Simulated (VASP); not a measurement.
A convergence study with VASP on Si (diamond): one setting is varied, all else stays as given below, so the limit is that of these other settings.

```
Si
1.0
    0.00000     2.71550     2.71550
    2.71550     0.00000     2.71550
    2.71550     2.71550     0.00000
Si
2
Direct
  0.00000   0.00000   0.00000
  0.25000   0.25000   0.25000
```

The numbers are results of LDA (Ceperley-Alder, Perdew-Zunger), VASP's LDA PAW potentials (set 64) (plane waves; VASP 6.6.1), not measurements. The tightest run used: 550 eV cut-off, 17×17×17 Γ-centred mesh, Gaussian smearing of 0.050 eV, potentials Si.

```csv
setting,E (eV/atom),pressure (GPa),irreducible k-points
1×1×1 mesh,2.6787,39.55,1
2×2×2 mesh,-4.6458,6.14,3
3×3×3 mesh,-5.6372,0.44,4
4×4×4 mesh,-5.8596,-0.86,8
```

Task: These are the cheaper rows. Estimate the results at 17×17×17 mesh, and how far the last row shown lies from them.

Result: 
```csv
quantity,tightest run,last row shown is off by
E (eV/atom),-5.9586,0.0990
pressure (GPa),-1.46,0.60
```

The compound is Si in the diamond structure. The cell was not relaxed at this level.
